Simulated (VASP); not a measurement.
## C (space group R-3m): computed properties

These are PBE GGA with D3 dispersion (Becke-Johnson damping), VASP's PBE PAW potentials (set 64) (plane waves; VASP) values and carry that method's errors.

```
Property                                                               Result
---------------  ------------------------------------------------------------
space group                                                        R-3m (166)
cell             a = b = 2.4663 Å, c = 10.0781 Å, α = β = 90.00°, γ = 120.00°
volume per atom                                                 8.85 Å^3/atom
density                                                            2.25 g/cm³
```

```cif
data_C2
_chemical_formula_sum 'C2'
_space_group_name_H-M_alt 'P 1'
_space_group_IT_number 1
_cell_length_a 3.64869
_cell_length_b 3.64869
_cell_length_c 3.64869
_cell_angle_alpha 39.507
_cell_angle_beta 39.507
_cell_angle_gamma 39.507
loop_
_space_group_symop_operation_xyz
  'x, y, z'
loop_
_atom_site_label
_atom_site_type_symbol
_atom_site_fract_x
_atom_site_fract_y
_atom_site_fract_z
_atom_site_occupancy
C1 C 0.16665 0.16665 0.16665 1
C2 C 0.83335 0.83335 0.83335 1
```

The structure comes from a measured C entry (R-3m) of the Crystallography Open Database, whose conditions weren't checked. It was relaxed first. Symmetry was kept, so distortions that lower it aren't found.
